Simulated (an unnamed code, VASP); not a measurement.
# Cross-check of GeCl2 between VASP and the unnamed code

One calculation is typed for both programs; each brings its own data sets. How far apart do they land? The cell is generated by rule, not measured, and may not be a known phase. The cell is taken from a series of runs on this material, whose earlier steps may have relaxed, scaled, displaced or heated it; both programs get it as it stands.

Program: the unnamed code. Level of theory: plane waves, with VASP 6.6.1 beside it; r2SCAN. Results are calculated unless marked as measured.

The structure was built from a prototype and need not be the compound's stable phase.

### Step 1. Set-up

Symmetry: Cmcm, No. 63, orthorhombic system. Conventional cell: a = 8.939 Å, b = 8.939 Å, c = 7.890 Å, α = 90.00°, β = 90.00°, γ = 90.00°. Nearest to Ge lie 6 Cl at 2.57 to 2.77 Å. Nearest to Ge lie 6 Cl at 2.67 Å. Nearest to Cl lie 3 Ge at 2.67 Å. Nearest to Cl lie 3 Ge at 2.57 to 2.77 Å. Farther neighbours and most contacts between anions are not listed.

As a file:

```xyz
12
Lattice="6.3208 0.0000 0.0000 0.0000 6.3208 0.0000 0.0000 0.0000 7.8905" Properties=species:S:1:pos:R:3 pbc="T T T"
Ge    6.2749    0.0459    0.0000
Ge    0.0459    6.2749    3.9452
Ge    3.1604    3.1604    1.9726
Ge    3.1604    3.1604    5.9179
Cl    1.8708    1.9046    0.0000
Cl    1.9046    1.8708    3.9452
Cl    4.4162    4.4500    0.0000
Cl    4.4500    4.4162    3.9452
Cl    5.0481    1.2727    1.8926
Cl    5.0481    1.2727    5.9979
Cl    1.2727    5.0481    2.0526
Cl    1.2727    5.0481    5.8379
```

### Step 2. VASP: single point, r2SCAN, pair 1

A single point takes one fixed geometry, so differences don't come from the geometry; what else differs is listed under the comparison.

Lines of VASP's logs that name or quote its potential files are left out.

The input, INCAR:

```
SYSTEM = GeCl2
PREC = Accurate
ENCUT = 550
EDIFF = 1E-06
NELM = 120
ISMEAR = 0
SIGMA = 0.02
LREAL = .FALSE.
ALGO = Normal
METAGGA = R2SCAN
LASPH = .TRUE.
NBANDS = 69
LORBIT = 11
LWAVE = .FALSE.
LCHARG = .FALSE.
ISIF = 2
GGA_COMPAT = .FALSE.
EFERMI = MIDGAP
LMIXTAU = .TRUE.
KPAR = 2
```

The input, POSCAR:

```
GeCl2
1.0
    6.3207850091      0.0000000000      0.0000000000
    0.0000000000      6.3207850091      0.0000000000
    0.0000000000      0.0000000000      7.8904741693
Ge Cl
4 8
Direct
    0.9927402485      0.0072597515      0.0000000000
    0.0072597515      0.9927402485      0.5000000000
    0.5000000000      0.5000000000      0.2500000000
    0.5000000000      0.5000000000      0.7500000000
    0.2959711797      0.3013166404      0.0000000000
    0.3013166404      0.2959711797      0.5000000000
    0.6986833596      0.7040288203      0.0000000000
    0.7040288203      0.6986833596      0.5000000000
    0.7986439101      0.2013560899      0.2398611923
    0.7986439101      0.2013560899      0.7601388077
    0.2013560899      0.7986439101      0.2601388077
    0.2013560899      0.7986439101      0.7398611923
```

The input, KPOINTS:

```
Automatic mesh
0
Gamma
4 4 4
0 0 0
```

Potentials, in the order of the species: Ge_d and Cl (PBE family, release 64).

Launch:

```sh
> mpirun -np 2 vasp_std
```

Numbers of over 12 decimals in the logs are rounded to 6 here.

Log:

```text
[banner, memory and clock lines left out]
running    2 mpi-ranks, on    1 nodes
 distrk:  each k-point on    1 cores,    2 groups
 distr:  one band on    1 cores,    1 groups

 POSCAR found type information on POSCAR GeCl
 POSCAR found :  2 types and      12 ions
|                                                                             |
|               ----> ADVICE to this user running VASP <----                  |
|                                                                             |
|     You enforced a specific xc type in the INCAR file but a different       |
|     [... a line on the potential file left out ...]
|     I HOPE YOU KNOW WHAT YOU ARE DOING!                                     |
|                                                                             |

 LDA part: xc-table for (None), standard interpolation
 POSCAR, INCAR and KPOINTS ok, starting setup
 FFT: planning ... GRIDC
 FFT: planning ... GRID_SOFT
 FFT: planning ... GRID
 WAVECAR not read
 entering main loop
       N       E                     dE             d eps       ncg     rms          rms(c)
DAV:   1     0.149578418224E+04    0.14958E+04   -0.50100E+04  4029   0.301E+03
DAV:   2     0.232592079697E+03   -0.12632E+04   -0.12004E+04  2954   0.979E+02
DAV:   3    -0.101372659638E+03   -0.33396E+03   -0.31966E+03  3371   0.248E+02
DAV:   4    -0.134528043706E+03   -0.33155E+02   -0.32491E+02  3540   0.902E+01
DAV:   5    -0.135765287329E+03   -0.12372E+01   -0.12279E+01  3396   0.174E+01    0.121E+01
DAV:   6    -0.125027208216E+03    0.10738E+02   -0.54258E+00  3910   0.141E+01    0.896E+00
DAV:   7    -0.109510632419E+03    0.15517E+02   -0.46355E+00  3486   0.734E+00    0.211E+00
DAV:   8    -0.112916052517E+03   -0.34054E+01   -0.20429E+00  3186   0.580E+00    0.178E+00
DAV:   9    -0.113338720431E+03   -0.42267E+00   -0.34417E-01  3474   0.278E+00    0.151E+00
DAV:  10    -0.113122842243E+03    0.21588E+00   -0.48704E-01  3234   0.407E+00    0.881E-01
DAV:  11    -0.113362234036E+03   -0.23939E+00   -0.49076E-01  2898   0.415E+00    0.439E-01
DAV:  12    -0.113361805706E+03    0.42833E-03   -0.17081E-02  3438   0.678E-01    0.354E-01
DAV:  13    -0.113388525018E+03   -0.26719E-01   -0.84438E-03  2963   0.561E-01    0.193E-01
DAV:  14    -0.113381787809E+03    0.67372E-02   -0.40357E-03  3034   0.408E-01    0.109E-01
DAV:  15    -0.113391040367E+03   -0.92526E-02   -0.23405E-03  2953   0.252E-01    0.127E-01
DAV:  16    -0.113391395819E+03   -0.35545E-03   -0.15961E-04  3192   0.681E-02    0.109E-01
DAV:  17    -0.113391405123E+03   -0.93040E-05   -0.16556E-04  2966   0.788E-02    0.630E-02
DAV:  18    -0.113391596501E+03   -0.19138E-03   -0.52279E-05  2652   0.399E-02    0.256E-02
DAV:  19    -0.113391558104E+03    0.38397E-04   -0.14047E-05  2752   0.190E-02    0.230E-02
DAV:  20    -0.113391603945E+03   -0.45841E-04   -0.70602E-06  2652   0.183E-02    0.117E-02
DAV:  21    -0.113391614841E+03   -0.10896E-04   -0.54502E-06  2652   0.150E-02    0.397E-03
DAV:  22    -0.113391612747E+03    0.20943E-05   -0.13863E-06  1924   0.676E-03    0.260E-03
DAV:  23    -0.113391614789E+03   -0.20423E-05   -0.94895E-07  1812   0.600E-03    0.150E-03
DAV:  24    -0.113391614745E+03    0.43558E-07   -0.14262E-07  1704   0.235E-03
   1 F= -.11339161E+03 E0= -.11339161E+03  d E =0.000000E+00
```

From OUTCAR (step 2):

```text
ion  position               nearest neighbor table
   1  0.993  0.007  0.000-   9 2.57  10 2.57   5 2.67   7 2.67  11 2.77  12 2.77
   2  0.007  0.993  0.500-  11 2.57  12 2.57   6 2.67   8 2.67   9 2.77  10 2.77
   3  0.500  0.500  0.250-   5 2.67   6 2.67   7 2.67   8 2.67   9 2.67  11 2.67
   4  0.500  0.500  0.750-   5 2.67   6 2.67   7 2.67   8 2.67  10 2.67  12 2.67
   5  0.296  0.301  0.000-   1 2.67   3 2.67   4 2.67
   6  0.301  0.296  0.500-   2 2.67   3 2.67   4 2.67
   7  0.699  0.704  0.000-   1 2.67   3 2.67   4 2.67
   8  0.704  0.699  0.500-   2 2.67   3 2.67   4 2.67
   9  0.799  0.201  0.240-   1 2.57   3 2.67   2 2.77
  10  0.799  0.201  0.760-   1 2.57   4 2.67   2 2.77
  11  0.201  0.799  0.260-   2 2.57   3 2.67   1 2.77
  12  0.201  0.799  0.740-   2 2.57   4 2.67   1 2.77

  LATTYP: Found a simple tetragonal cell.
 ALAT       =     6.3207850091
 C/A-ratio  =     1.2483376919

 Subroutine GETGRP returns: Found  8 space group operations
 (whereof  4 operations were pure point group operations)

The static configuration has the point symmetry C_2v.
 The point group associated with its full space group is D_2h.

 Found     21 irreducible k-points:

   k-points           NKPTS =     21   k-points in BZ     NKDIM =     21   number of bands    NBANDS=     69

   dimension x,y,z NGX =    48 NGY =   48 NGZ =   60
   dimension x,y,z NGXF=    96 NGYF=   96 NGZF=  120

   ENCUT  =  550.0 eV  40.42 Ry    6.36 a.u.  12.09 12.09 15.09*2*pi/ulx,y,z

   NELECT =     112.0000    total number of electrons

 k-points in reciprocal lattice and weights: Automatic mesh
   0.00000000  0.00000000  0.00000000       0.016
   0.25000000  0.00000000  0.00000000       0.062
   0.50000000  0.00000000  0.00000000       0.031
   0.25000000  0.25000000  0.00000000       0.031
  -0.25000000  0.25000000  0.00000000       0.031
   0.50000000  0.25000000  0.00000000       0.062
   0.50000000  0.50000000  0.00000000       0.016
   0.00000000  0.00000000  0.25000000       0.031
   0.25000000  0.00000000  0.25000000       0.125
[...]
0.50000000  0.25000000  0.50000000       0.062
   0.50000000  0.50000000  0.50000000       0.016

 average (electrostatic) potential at core
       1 -82.8106       2 -82.8106       3 -82.8554       4 -82.8554       5 -96.8341
       6 -96.8341       7 -96.8341       8 -96.8341       9 -96.8551      10 -96.8551
      11 -96.8551      12 -96.8551

 E-fermi :   2.5968

 k-point     1 :       0.0000    0.0000    0.0000
  band No.  band energies     occupation
    ...
     52      -0.5953      2.00000
     53      -0.1980      2.00000
     54       0.5295      2.00000
     55       0.5512      2.00000
     56       1.3611      2.00000
     57       3.8710      0.00000
     58       3.9277      0.00000
     59       4.5286      0.00000
     60       5.7451      0.00000
     61       5.7651      0.00000
    ...

 k-point     2 :       0.2500    0.0000    0.0000
  band No.  band energies     occupation
    ...
     52      -0.5887      2.00000
     53      -0.3145      2.00000
     54       0.6282      2.00000
     55       0.6432      2.00000
     56       0.9709      2.00000
     57       4.1417      0.00000
     58       4.2138      0.00000
     59       4.3703      0.00000
     60       4.4379      0.00000
     61       4.8841      0.00000
    ...

 k-point     3 :       0.5000    0.0000    0.0000
  band No.  band energies     occupation
    ...
     52      -0.5838      2.00000
     53       0.0352      2.00000
     54       0.0720      2.00000
     55       0.7355      2.00000
     56       0.7460      2.00000
     57       3.7040      0.00000
     58       3.7052      0.00000
     59       4.5621      0.00000
     60       4.6494      0.00000
     61       5.5062      0.00000
    ...

  Total        0.0160519      0.0160519      0.0887278     -0.0492697      0.0000000      0.0000000
  in kB        0.0815816      0.0815816      0.4509464     -0.2504062      0.0000000      0.0000000
  external PRESSURE =       0.2047032 kB  Pullay stress =       0.0000000 kB

  energy-cutoff  :      550.00
  volume of cell :      315.24
      direct lattice vectors                 reciprocal lattice vectors
     6.320785009  0.000000000  0.000000000     0.158208197  0.000000000  0.000000000
     0.000000000  6.320785009  0.000000000     0.000000000  0.158208197  0.000000000
     0.000000000  0.000000000  7.890474169     0.000000000  0.000000000  0.126735096

 POSITION                                       TOTAL-FORCE (eV/Angst)
 -----------------------------------------------------------------------------------
      6.27490      0.04589      0.00000        -0.111191      0.111191     -0.000000
      0.04589      6.27490      3.94524         0.111191     -0.111191     -0.000000
      3.16039      3.16039      1.97262         0.000000     -0.000000     -0.000000
      3.16039      3.16039      5.91786         0.000000     -0.000000     -0.000000
      1.87077      1.90456      0.00000        -0.009789      0.037316     -0.000000
      1.90456      1.87077      3.94524         0.037316     -0.009789     -0.000000
      4.41623      4.45001      0.00000        -0.037316      0.009789     -0.000000
      4.45001      4.41623      3.94524         0.009789     -0.037316     -0.000000
      5.04806      1.27273      1.89262        -0.012258      0.012258     -0.094254
      5.04806      1.27273      5.99786        -0.012258      0.012258      0.094254
      1.27273      5.04806      2.05262         0.012258     -0.012258      0.094254
      1.27273      5.04806      5.83786         0.012258     -0.012258     -0.094254
 -----------------------------------------------------------------------------------
    total drift:                               -0.000000      0.000000     -0.000000

  FREE ENERGIE OF THE ION-ELECTRON SYSTEM (eV)
  ---------------------------------------------------
  free  energy   TOTEN  =      -113.3916147453 eV

  energy  without entropy=     -113.3916147453  energy(sigma->0) =     -113.39161475

 total charge
# of ion       s       p       d       tot
------------------------------------------
    1        1.418   0.513  10.026  11.957
    2        1.418   0.513  10.026  11.957
    3        1.422   0.501  10.024  11.947
    4        1.422   0.501  10.024  11.947
    5        1.614   3.520   0.000   5.134
    6        1.614   3.520   0.000   5.134
    7        1.614   3.520   0.000   5.134
    8        1.614   3.520   0.000   5.134
    9        1.614   3.521   0.000   5.135
   10        1.614   3.521   0.000   5.135
   11        1.614   3.521   0.000   5.135
   12        1.614   3.521   0.000   5.135
--------------------------------------------------
tot         18.591  30.192  40.100  88.883

[... 3 further parts left out ...]
```

The run ends at a pressure of 0.02 GPa, with forces up to 0.16 eV/Å.

### Step 3. The unnamed code: single point, r2SCAN, pair 1

The unnamed code runs on its default PAW (the set named soft_2) files.

The same cell, functional, mesh and smearing now go to the unnamed code, which takes its cutoff from its data sets.

The input, input.yaml:

```yaml
crystal:
  lattice:
    - [6.3207850091, 0.0, 0.0]
    - [0.0, 6.3207850091, 0.0]
    - [0.0, 0.0, 7.8904741693]
  atoms:
    - { symbol: Ge, position: [-0.0072597515, 0.0072597515, 0.0] }
    - { symbol: Ge, position: [0.0072597515, -0.0072597515, 0.5] }
    - { symbol: Ge, position: [0.5, 0.5, 0.25] }
    - { symbol: Ge, position: [0.5, 0.5, 0.75] }
    - { symbol: Cl, position: [0.2959711797, 0.3013166404, 0.0] }
    - { symbol: Cl, position: [0.3013166404, 0.2959711797, 0.5] }
    - { symbol: Cl, position: [0.6986833596, 0.7040288203, 0.0] }
    - { symbol: Cl, position: [0.7040288203, 0.6986833596, 0.5] }
    - { symbol: Cl, position: [0.7986439101, 0.2013560899, 0.2398611923] }
    - { symbol: Cl, position: [0.7986439101, 0.2013560899, 0.7601388077] }
    - { symbol: Cl, position: [0.2013560899, 0.7986439101, 0.2601388077] }
    - { symbol: Cl, position: [0.2013560899, 0.7986439101, 0.7398611923] }
kpoints:
  mp_grid: { grid: [4, 4, 4] }
hamiltonian:
  xc: r2scan
scf:
  occupations: { method: gaussian, width: 0.02 }
output:
  forces: true
  stress: true
  eigenvalues: true
```

Launch:

```sh
> dft run input.yaml --threads 8 --pin off --max-ram 14336MiB --backend cpu --events-out ev --progress --plain --runs-dir out
```

Log:

```text
Engine: dft, aarch64-unknown-linux-gnu
Pseudopotentials: kind: paw
Pseudopotential: Ge, paw, valence charge 14, recommended cutoff 500 eV (meta_gga), Ge.paw
Pseudopotential: Cl, paw, valence charge 7, recommended cutoff 500 eV (meta_gga), Cl.paw
Functional definition: r2SCAN
  parameter k0 = 0.174
  parameter k1 = 0.065
  parameter a1 = 4.9479
  exchange = r2scan_x(k0 = k0, k1 = k1, a1 = a1)
  correlation = r2scan_c
Crystal: 12 atoms, lattice volume = 315.243 Å³
Basis set: ecut = 500 eV, 8073 PW (Γ), exchange–correlation on 192×192×240 points (64 copies of the dense FFT grid, shifted against one another)
Bands: 68, of which v1, the nominal top of the filled ones, is band 56 counted from 1 (55 counted from 0)
Symmetry: 8 space group operations
Space group: Cmcm (ITA 63), of the structure as read, at distance tolerance 6.8e-5 Å
k-points: 21 of 64
Non-local potential: Ge, projectors of the file, l = 0: 2, l = 1: 2, l = 2: 3, l = 3: 1
Non-local potential: Cl, projectors of the file, l = 0: 2, l = 1: 2, l = 2: 2
PAW form: soft (Blöchl's): semilocal exchange-correlation on the pseudo side does not see the compensation charge
PAW frozen core: Ge, regenerated for the run's functional (the file was generated under x = pbe(κ = 0.804, μ = 0.219515), c = pbe(β = 0.066725))
PAW frozen core: Cl, regenerated for the run's functional (the file was generated under x = pbe(κ = 0.804, μ = 0.219515), c = pbe(β = 0.066725))
PAW one-centre angular grid: Ge, 590 points (default); XC on 160 Gauss nodes
PAW one-centre angular grid: Cl, 302 points (default); XC on 160 Gauss nodes
Initial density: superposition of atomic densities (neutral atoms: chi_scale 0, normalization atom), corrected by the library's trained network
Initial wavefunctions: pseudopotential atomic-orbital guess
Functional: x = r2scan, c = r2scan; τ floored in thin density (d = 2e-4 eV/Å³)
SCF iter   1: F=—  HF=-25889.428250 eV  |F-HF|=—  |Δ(HF+E_count)|=         —  Δρ=4.74e-3  dr2=3.65e-2  dr2_τ=1.57e-2  ethr=1.77e-3  ⟨swp⟩=6.5  Hψ=5429  notcnv=0  defer=3
preconditioner: auto → Resta (q_TF=auto, 2.296 Å⁻¹)  ε∞=3.9  [insulator: Δε(μ)=2.173 eV  Ē_g=10.439 eV  σ=0.020 eV  W_gap=1.00  n_scr=64 (ndim 8)  ℏωp=17.7 eV  f_vac=0.106  D(μ)=0.00/eV (n_scr^D=0)  ε∞_Penn≈3.9]
SCF iter   2: F=—  HF=-25889.462493 eV  |F-HF|=—  |Δ(HF+E_count)|=   3.42e-2  Δρ=2.32e-3  dr2=1.31e-2  dr2_τ=2.63e-4  ethr=3.25e-5  ⟨swp⟩=2.0  Hψ=2949  notcnv=0  defer=139
SCF iter   3: F=—  HF=-25889.462177 eV  |F-HF|=—  |Δ(HF+E_count)|=   3.15e-4  Δρ=1.02e-3  dr2=2.63e-3  dr2_τ=5.86e-5  ethr=1.17e-5  ⟨swp⟩=2.1  Hψ=1928  notcnv=0  defer=76
automatic band count: iteration 3 solves 65 bands in place of 68: the levels show a gap, and the empty bands left out lie too high to hold charge; the band table lists the bands solved (type scf.n_extra_bands for more)
SCF iter   4: F=—  HF=-25889.462230 eV  |F-HF|=—  |Δ(HF+E_count)|=   5.28e-5  Δρ=1.26e-4  dr2=3.36e-5  dr2_τ=2.19e-6  ethr=2.35e-6  ⟨swp⟩=2.0  Hψ=1877  notcnv=0  defer=76
SCF iter   5: F=—  HF=-25889.462395 eV  |F-HF|=—  |Δ(HF+E_count)|=   1.65e-4  Δρ=3.14e-5  dr2=5.13e-6  dr2_τ=5.47e-7  ethr=3.00e-8  ⟨swp⟩=2.0  Hψ=2045  notcnv=0  defer=76
SCF iter   6: F=—  HF=-25889.462397 eV  |F-HF|=—  |Δ(HF+E_count)|=   1.92e-6  Δρ=8.06e-6  dr2=3.99e-7  dr2_τ=1.36e-8  ethr=4.58e-9  ⟨swp⟩=2.0  Hψ=1896  notcnv=0  defer=76
SCF iter   7: F=-25889.462397 eV  HF=-25889.462397 eV  |F-HF|=2.32e-8  |Δ(HF+E_count)|=   2.81e-7  Δρ=2.54e-6  dr2=2.71e-8  dr2_τ=1.40e-9  ethr=8.93e-11  ⟨swp⟩=9.6  Hψ=5634  notcnv=0
SCF 1 converged in 7 iterations: F = -25889.462397 eV  dr2 = 2.71e-8
  greatest PAW one-centre occupation: 0.998 electrons in one spin orbital (limit 2), on the Ge atom at site 2 (counted from 0), in its partial waves of l = 2
SCF converged after 7 iterations
Free energy (F): -25889.462397 eV
Harris-Foulkes:  -25889.462397 eV  (|F-HF|=2.32e-8)
Internal energy: -25889.462397 eV  (E = F + TS)
E sigma→0 (E₀):  -25889.462397 eV
Fermi energy:    4.402427 eV
--- Per-component energies (eV) ---
  E_band       = -1091.615148
  E_kinetic    = 1711.126458
  E_local      = -13299.050821  (includes V_loc(G=0)·N_el)
  E_nonlocal   = 1876.281171
  E_hartree    = 5543.629077
  E_xc         = -1102.266791
  E_vxc        = -1340.093336  (∫ρ·V_xc dr)
  E_paw        = -13433.334963  (= ΣΔE_a)
  E_vpaw       = -1199.496777  (= ΣTr[D̂ρ^β])
  E_aug_tail   = 0.000355  (compensation charges beyond the density's cutoff)
  E_vtau       = 72.358409  (kinetic-family band-sum trace: ∫τ·v_τ [+ j·A + Jᵃ·Aᵃ] dr)
  E_ewald      = -7180.412567
  E_core_change = -5.434317  (= ΣΔE_core)
  E_smearing   = -0.000000  (= −TS)
  E_closure    = 0.000000  (closes the sum)
  Σ components = -25889.462397   (vs F -25889.462397, Δ=0.00e0)
--- Forces (eV/Å), atoms counted from 1 ---
  atom   1  Ge    -0.11454730     0.11454730     0.00000000
  atom   2  Ge     0.11454730    -0.11454730     0.00000000
  atom   3  Ge     0.00000000     0.00000000     0.00000000
  atom   4  Ge     0.00000000     0.00000000     0.00000000
  atom   5  Cl    -0.01057662     0.03658953     0.00000000
  atom   6  Cl     0.03658953    -0.01057662     0.00000000
  atom   7  Cl    -0.03658953     0.01057662     0.00000000
  atom   8  Cl     0.01057662    -0.03658953     0.00000000
  atom   9  Cl    -0.01362308     0.01362308    -0.09390527
  atom  10  Cl    -0.01362308     0.01362308     0.09390527
  atom  11  Cl     0.01362308    -0.01362308     0.09390527
  atom  12  Cl     0.01362308    -0.01362308    -0.09390527
  max |Σ_I F_I| component: 1.39e-17 eV/Å
--- Stress (GPa, compression-positive) ---
        0.102951      -0.024645       0.000000
       -0.024645       0.102951       0.000000
        0.000000       0.000000       0.163122
  P = ⅓ Tr σ = 0.1230 GPa (1.230 kbar)
--- Band table (eV; the first three rows and the last of 21) ---
  k-point 0: bands = [... 52 lower, 1.6165, 2.3392, 2.3616, 3.1693, 5.6752, 5.7322, 6.3228, 7.5464, ... 5 higher]
  k-point 1: bands = [... 52 lower, 1.5558, 1.9009, 2.9034, 3.2969, 6.0619, 6.1003, 6.3331, 7.1903, ... 5 higher]
  k-point 2: bands = [... 52 lower, 1.5730, 1.5730, 3.2999, 3.2999, 6.5370, 6.5370, 6.8064, 6.8064, ... 5 higher]
  k-point 20: bands = [... 52 lower, 2.1733, 2.1733, 2.1922, 2.1922, 7.1346, 7.1346, 7.1532, 7.1532, ... 5 higher]
```

It took 13 s on 8 threads of Arm Neoverse N1, shared host; peak memory 2.2 GiB.

Reading the cycles: dr2 is the Hartree energy of the density residual (eV), the measure of convergence; HF is the Harris–Foulkes estimate of the energy, which meets the free energy F at convergence.

The run ends at a pressure of 0.12 GPa, with forces up to 0.16 eV/Å.

(Part 1 of 2 ends here.)

[Lines on the potential files, build, host, timing and source positions are cut from VASP's logs without a mark.]

[Logs are printed without paths, hosts, clocks, repeated set-up lines and the standing remarks that a program may print on its own settings, such as how far it seeks lower states.]

[Hosts, paths, dates, database ids (printed as entryN), source tags and the programs' standing remarks are cut or masked in the printed files.]

[VASP runs that did not converge can be left out without a line of their own.]
